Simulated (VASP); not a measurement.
Input:

```
SnTe
1.0
    4.44451     0.00000     0.00000
    0.00000     4.44451     0.00000
    0.00000     0.00000    27.48905
Sn Te
4 4
Cartesian
  0.00000   2.22225   9.03040
  2.22225   0.00000  12.17314
  0.00000   2.22225  15.31591
  2.22225   0.00000  18.45865
  0.00000   2.22225  12.17314
  2.22225   0.00000   9.03040
  0.00000   2.22225  18.45865
  2.22225   0.00000  15.31591
```

These are PBEsol GGA, VASP's PBE PAW potentials (set 64) (plane waves; VASP) values and carry that method's errors. Numerical set-up: PREC = Normal, EDIFF = 1E-5, 400 eV cut-off, 5×5×1 Γ-centred mesh, Gaussian smearing of 0.050 eV, potentials Sn_d Te.

Q: The ions are relaxed with the cell and the starting symmetry kept. What does this cell relax into?

A: 
```
SnTe
1.0
    4.44451     0.00000     0.00000
    0.00000     4.44451     0.00000
    0.00000     0.00000    27.48905
Sn Te
4 4
Direct
  0.00000   0.50000   0.33562
  0.50000   0.00000   0.43668
  0.00000   0.50000   0.56332
  0.50000   0.00000   0.66438
  0.00000   0.50000   0.44322
  0.50000   0.00000   0.32796
  0.00000   0.50000   0.67204
  0.50000   0.00000   0.55678
```

Q: How much energy does the relaxation gain?

A: The energy (σ→0) changes by -22.0 meV/atom, in 13 ionic steps.

```tsv
step	E(σ→0) (eV)	max force (eV/Å)	pressure (GPa)	volume (Å³)
1	-32.5949	0.477	-0.40	543.01
2	-32.6388	0.421	-0.35	543.01
3	-32.7243	0.212	-0.11	543.01
4	-32.5516	1.160	0.89	543.01
5	-32.7329	0.186	0.03	543.01
6	-32.7339	0.234	0.11	543.01
7	-32.7456	0.176	0.16	543.01
8	-32.7520	0.124	0.17	543.01
9	-32.7527	0.234	0.19	543.01
10	-32.7545	0.167	0.19	543.01
11	-32.7640	0.103	0.16	543.01
12	-32.7706	0.033	0.08	543.01
13	-32.7710	0.020	0.07	543.01
```

The cell is a thin slab with vacuum, built from SnTe (rock salt, which distorts at low temperature): (100) face. The starting symmetry lets the ions move only along the surface normal, so an in-plane polar distortion, which could lower the energy further, was not tried.
